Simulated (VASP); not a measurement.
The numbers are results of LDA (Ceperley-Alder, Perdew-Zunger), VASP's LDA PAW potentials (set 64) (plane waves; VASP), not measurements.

Input for VASP

**QPOINTS**
```
k-points along high-symmetry lines
13
Line-mode
Cartesian
  0.000000   0.000000   0.000000 ! GAMMA
  0.000000   0.243586   0.000000 ! X

  0.000000   0.243586   0.000000 ! X
  0.060896   0.243586   0.060896 ! U

  0.182689   0.182689   0.000000 ! K
  0.000000   0.000000   0.000000 ! GAMMA

  0.000000   0.000000   0.000000 ! GAMMA
  0.121793   0.121793   0.121793 ! L

  0.121793   0.121793   0.121793 ! L
  0.121793   0.243586   0.000000 ! W

  0.121793   0.243586   0.000000 ! W
  0.000000   0.243586   0.000000 ! X
```

**INCAR**
```
# general
SYSTEM            =  Au
PREC              =  Accurate
ENCUT             =  400
LREAL             =  .FALSE.   # projection in real space or not
LASPH             =  .TRUE.

# electronic loop
EDIFF             =  1E-7
NELM              =  100   # most electronic steps
ALGO              =  Normal   # blocked Davidson
LMAXMIX           =  6   # l cut-off of mixed one-centre charges

# smearing
ISMEAR            =  1
SIGMA             =  0.1   # width (eV)

# ions
IBRION            =  6   # finite differences
NSW               =  1   # most ionic steps
ISIF              =  2   # forces and stress, cell fixed
POTIM             =  0.015
NFREE             =  2

# output
LWAVE             =  .FALSE.
LCHARG            =  .FALSE.

# other
LPHON_DISPERSION  =  .TRUE.
```

**KPOINTS**
```
Regular mesh
0
G
3 3 3
0 0 0
```

### POSCAR
```
Au
1
    0.0000000000     8.2106648696     8.2106648696
    8.2106648696     0.0000000000     8.2106648696
    8.2106648696     8.2106648696     0.0000000000
Au
64
Direct
  0.0000000000   0.0000000000   0.0000000000
  0.0000000000   0.0000000000   0.2500000000
  0.0000000000   0.0000000000   0.5000000000
  0.0000000000   0.0000000000   0.7500000000
  0.0000000000   0.2500000000   0.0000000000
  0.0000000000   0.2500000000   0.2500000000
  0.0000000000   0.2500000000   0.5000000000
  0.0000000000   0.2500000000   0.7500000000
  0.0000000000   0.5000000000   0.0000000000
  0.0000000000   0.5000000000   0.2500000000
  0.0000000000   0.5000000000   0.5000000000
  0.0000000000   0.5000000000   0.7500000000
  0.0000000000   0.7500000000   0.0000000000
  0.0000000000   0.7500000000   0.2500000000
  0.0000000000   0.7500000000   0.5000000000
  0.0000000000   0.7500000000   0.7500000000
  0.2500000000   0.0000000000   0.0000000000
  0.2500000000   0.0000000000   0.2500000000
  0.2500000000   0.0000000000   0.5000000000
  0.2500000000   0.0000000000   0.7500000000
  0.2500000000   0.2500000000   0.0000000000
  0.2500000000   0.2500000000   0.2500000000
  0.2500000000   0.2500000000   0.5000000000
  0.2500000000   0.2500000000   0.7500000000
  0.2500000000   0.5000000000   0.0000000000
  0.2500000000   0.5000000000   0.2500000000
  0.2500000000   0.5000000000   0.5000000000
  0.2500000000   0.5000000000   0.7500000000
  0.2500000000   0.7500000000   0.0000000000
  0.2500000000   0.7500000000   0.2500000000
  0.2500000000   0.7500000000   0.5000000000
  0.2500000000   0.7500000000   0.7500000000
  0.5000000000   0.0000000000   0.0000000000
  0.5000000000   0.0000000000   0.2500000000
  0.5000000000   0.0000000000   0.5000000000
  0.5000000000   0.0000000000   0.7500000000
  0.5000000000   0.2500000000   0.0000000000
  0.5000000000   0.2500000000   0.2500000000
  0.5000000000   0.2500000000   0.5000000000
  0.5000000000   0.2500000000   0.7500000000
  0.5000000000   0.5000000000   0.0000000000
  0.5000000000   0.5000000000   0.2500000000
  0.5000000000   0.5000000000   0.5000000000
  0.5000000000   0.5000000000   0.7500000000
  0.5000000000   0.7500000000   0.0000000000
  0.5000000000   0.7500000000   0.2500000000
  0.5000000000   0.7500000000   0.5000000000
  0.5000000000   0.7500000000   0.7500000000
  0.7500000000   0.0000000000   0.0000000000
  0.7500000000   0.0000000000   0.2500000000
  0.7500000000   0.0000000000   0.5000000000
  0.7500000000   0.0000000000   0.7500000000
  0.7500000000   0.2500000000   0.0000000000
  0.7500000000   0.2500000000   0.2500000000
  0.7500000000   0.2500000000   0.5000000000
  0.7500000000   0.2500000000   0.7500000000
  0.7500000000   0.5000000000   0.0000000000
  0.7500000000   0.5000000000   0.2500000000
  0.7500000000   0.5000000000   0.5000000000
  0.7500000000   0.5000000000   0.7500000000
  0.7500000000   0.7500000000   0.0000000000
  0.7500000000   0.7500000000   0.2500000000
  0.7500000000   0.7500000000   0.5000000000
  0.7500000000   0.7500000000   0.7500000000
```

POTCAR, in this order: Au (LDA.64 set). Program: vasp_std.

The run wrote:

File OSZICAR:
```
       N       E                     dE             d eps       ncg     rms          rms(c)
DAV:   1     0.430330626403E+04    0.43033E+04   -0.30873E+05  3376   0.132E+03
DAV:   2    -0.115927177526E+03   -0.44192E+04   -0.41982E+04  3584   0.327E+02
DAV:   3    -0.301173966172E+03   -0.18525E+03   -0.17844E+03  3616   0.624E+01
DAV:   4    -0.304076795532E+03   -0.29028E+01   -0.28815E+01  3626   0.765E+00
DAV:   5    -0.304116684416E+03   -0.39889E-01   -0.39823E-01  3610   0.860E-01    0.737E+01
DAV:   6    -0.284519733936E+03    0.19597E+02   -0.51671E+01  3480   0.133E+01    0.461E+01
DAV:   7    -0.283204413489E+03    0.13153E+01   -0.63408E+00  3514   0.436E+00    0.159E+01
DAV:   8    -0.282969716929E+03    0.23470E+00   -0.94074E-01  3448   0.185E+00    0.255E+00
DAV:   9    -0.282968556368E+03    0.11606E-02   -0.61652E-03  3562   0.154E-01    0.157E-01
DAV:  10    -0.282968660710E+03   -0.10434E-03   -0.11379E-04  3598   0.178E-02    0.324E-02
DAV:  11    -0.282968653836E+03    0.68743E-05   -0.53119E-05  3530   0.130E-02    0.435E-03
DAV:  12    -0.282968653954E+03   -0.11853E-06   -0.29684E-07  2724   0.895E-04    0.186E-03
DAV:  13    -0.282968653991E+03   -0.36242E-07   -0.20703E-08  1814   0.241E-04
   1 F= -.28296865E+03 E0= -.28297268E+03  d E =0.120835E-01
 Found     1 degrees of freedom:
       N       E                     dE             d eps       ncg     rms          rms(c)
DAV:   1    -0.282966978510E+03    0.16754E-02   -0.14451E+00  5088   0.154E+00    0.103E-01
DAV:   2    -0.282968149702E+03   -0.11712E-02   -0.11790E-02  5304   0.190E-01    0.680E-02
DAV:   3    -0.282968086534E+03    0.63168E-04   -0.21294E-04  5320   0.223E-02    0.499E-02
DAV:   4    -0.282968045053E+03    0.41481E-04   -0.22476E-04  5240   0.195E-02    0.111E-02
DAV:   5    -0.282968044314E+03    0.73912E-06   -0.50106E-06  5296   0.837E-03    0.791E-03
DAV:   6    -0.282968043664E+03    0.65023E-06   -0.87928E-07  5288   0.289E-03    0.423E-03
DAV:   7    -0.282968043146E+03    0.51774E-06   -0.26032E-06  5144   0.201E-03    0.579E-04
DAV:   8    -0.282968043148E+03   -0.17244E-08   -0.50578E-08  3048   0.519E-04
   2 F= -.28296804E+03 E0= -.28297207E+03  d E =0.120818E-01
       N       E                     dE             d eps       ncg     rms          rms(c)
DAV:   1    -0.282964315260E+03    0.37279E-02   -0.51432E+00  5064   0.273E+00    0.199E-01
DAV:   2    -0.282968411644E+03   -0.40964E-02   -0.41339E-02  5274   0.356E-01    0.133E-01
DAV:   3    -0.282968179664E+03    0.23198E-03   -0.77266E-04  5344   0.423E-02    0.940E-02
DAV:   4    -0.282968053562E+03    0.12610E-03   -0.79315E-04  5226   0.363E-02    0.216E-02
DAV:   5    -0.282968047601E+03    0.59609E-05   -0.20454E-05  5304   0.150E-02    0.146E-02
DAV:   6    -0.282968044759E+03    0.28420E-05   -0.43602E-06  5274   0.541E-03    0.729E-03
DAV:   7    -0.282968043143E+03    0.16160E-05   -0.83812E-06  5208   0.356E-03    0.997E-04
DAV:   8    -0.282968043152E+03   -0.98589E-08   -0.15889E-07  3722   0.882E-04
   3 F= -.28296804E+03 E0= -.28297207E+03  d E =0.120818E-01
```

OUTCAR:
```
------------------------ aborting loop because EDIFF is reached ----------------------------------------
  FORCE on cell =-STRESS in cart. coord.  units (eV):
  Direction    XX          YY          ZZ          XY          YZ          ZX
  --------------------------------------------------------------------------------------
  Total      -47.2980482    -47.2986653    -47.2986653      0.0000000     -0.0000000     -0.0000000
  in kB      -68.4524234    -68.4533165    -68.4533165      0.0000000     -0.0000000     -0.0000000
  external PRESSURE =     -68.4530188 kB  Pullay stress =       0.0000000 kB
  volume of cell :     1107.04
      direct lattice vectors                 reciprocal lattice vectors
     0.000000000  8.210664870  8.210664870    -0.060896408  0.060896408  0.060896408
     8.210664870  0.000000000  8.210664870     0.060896408 -0.060896408  0.060896408
     8.210664870  8.210664870  0.000000000     0.060896408  0.060896408 -0.060896408
 POSITION                                       TOTAL-FORCE (eV/Angst)
 -----------------------------------------------------------------------------------
     -0.01500      0.00000      0.00000         0.081994     -0.000000      0.000000
      2.05267      2.05267      0.00000        -0.012148     -0.015224      0.000000
      4.10533      4.10533      0.00000         0.001524      0.001769      0.000000
      6.15800      6.15800      0.00000        -0.012814     -0.016127      0.000000
      2.05267      0.00000      2.05267        -0.012148     -0.000000     -0.015224
      4.10533      2.05267      2.05267        -0.000562     -0.000146     -0.000146
      6.15800      4.10533      2.05267        -0.000208     -0.000150      0.000196
      8.21066      6.15800      2.05267         0.005773      0.000021     -0.000021
      4.10533      0.00000      4.10533         0.001524     -0.000000      0.001769
      6.15800      2.05267      4.10533        -0.000208      0.000196     -0.000150
      8.21066      4.10533      4.10533        -0.000097     -0.000000      0.000000
     10.26333      6.15800      4.10533        -0.000208      0.000196     -0.000146
      6.15800      0.00000      6.15800        -0.012814     -0.000000     -0.016127
      8.21066      2.05267      6.15800         0.005773     -0.000021      0.000021
     10.26333      4.10533      6.15800        -0.000208     -0.000146      0.000196
     12.31600      6.15800      6.15800        -0.000550     -0.000151     -0.000151
      0.00000      2.05267      2.05267         0.005773     -0.000021     -0.000021
      2.05267      4.10533      2.05267        -0.000208     -0.000146     -0.000196
      4.10533      6.15800      2.05267        -0.000550     -0.000151      0.000151
      6.15800      8.21066      2.05267        -0.012814     -0.000000      0.016127
      2.05267      2.05267      4.10533        -0.000208     -0.000196     -0.000146
      4.10533      4.10533      4.10533         0.000433     -0.000000      0.000000
      6.15800      6.15800      4.10533        -0.000208     -0.000196      0.000150
      8.21066      8.21066      4.10533         0.000458     -0.000000     -0.000013
      4.10533      2.05267      6.15800        -0.000550      0.000151     -0.000151
      6.15800      4.10533      6.15800        -0.000208      0.000150     -0.000196
      8.21066      6.15800      6.15800        -0.000045      0.000002      0.000002
     10.26333      8.21066      6.15800         0.000004     -0.000000      0.000155
      6.15800      2.05267      8.21066        -0.012814      0.016127      0.000000
      8.21066      4.10533      8.21066         0.000458     -0.000013      0.000000
     10.26333      6.15800      8.21066         0.000004      0.000155      0.000000
     12.31600      8.21066      8.21066        -0.004069     -0.000000      0.000000
      0.00000      4.10533      4.10533        -0.000097     -0.000000      0.000000
      2.05267      6.15800      4.10533        -0.000208      0.000196      0.000146
      4.10533      8.21066      4.10533         0.001524     -0.000000     -0.001769
      6.15800     10.26333      4.10533        -0.000208      0.000196      0.000150
      2.05267      4.10533      6.15800        -0.000208      0.000146      0.000196
      4.10533      6.15800      6.15800        -0.000562      0.000146      0.000146
      6.15800      8.21066      6.15800         0.000010     -0.000000     -0.000162
      8.21066     10.26333      6.15800        -0.000045     -0.000002      0.000002
      4.10533      4.10533      8.21066         0.001524     -0.001769      0.000000
      6.15800      6.15800      8.21066         0.000010     -0.000162      0.000000
      8.21066      8.21066      8.21066         0.002131     -0.000000      0.000000
     10.26333     10.26333      8.21066         0.000004     -0.000155      0.000000
      6.15800      4.10533     10.26333        -0.000208      0.000150      0.000196
      8.21066      6.15800     10.26333        -0.000045      0.000002     -0.000002
     10.26333      8.21066     10.26333         0.000004     -0.000000     -0.000155
     12.31600     10.26333     10.26333        -0.000550      0.000151      0.000151
      0.00000      6.15800      6.15800         0.005773      0.000021      0.000021
      2.05267      8.21066      6.15800        -0.012148     -0.000000      0.015224
      4.10533     10.26333      6.15800        -0.000562     -0.000146      0.000146
      6.15800     12.31600      6.15800        -0.000208     -0.000150     -0.000196
      2.05267      6.15800      8.21066        -0.012148      0.015224      0.000000
      4.10533      8.21066      8.21066        -0.004005     -0.000000      0.000000
      6.15800     10.26333      8.21066         0.000010      0.000162      0.000000
      8.21066     12.31600      8.21066         0.000458      0.000013      0.000000
      4.10533      6.15800     10.26333        -0.000562      0.000146     -0.000146
      6.15800      8.21066     10.26333         0.000010     -0.000000      0.000162
      8.21066     10.26333     10.26333        -0.000045     -0.000002     -0.000002
     10.26333     12.31600     10.26333        -0.000208      0.000146     -0.000196
      6.15800      6.15800     12.31600        -0.000208     -0.000196     -0.000150
      8.21066      8.21066     12.31600         0.000458     -0.000000      0.000013
     10.26333     10.26333     12.31600        -0.000208     -0.000196      0.000146
     12.31600     12.31600     12.31600         0.000433     -0.000000      0.000000
 -----------------------------------------------------------------------------------
    total drift:                                0.000775      0.000000      0.000000
  FREE ENERGIE OF THE ION-ELECTRON SYSTEM (eV)
  ---------------------------------------------------
  free  energy   TOTEN  =      -282.9680431525 eV

  energy  without entropy=     -282.9801249595  energy(sigma->0) =     -282.97207042
```
(Selected blocks of OUTCAR.)

The cell is a supercell, built from Au (fcc) and deliberately stretched to 1.04 times its volume, as one point of a series of phonons against volume; hence the negative pressure. The forces shown are those with one atom displaced.
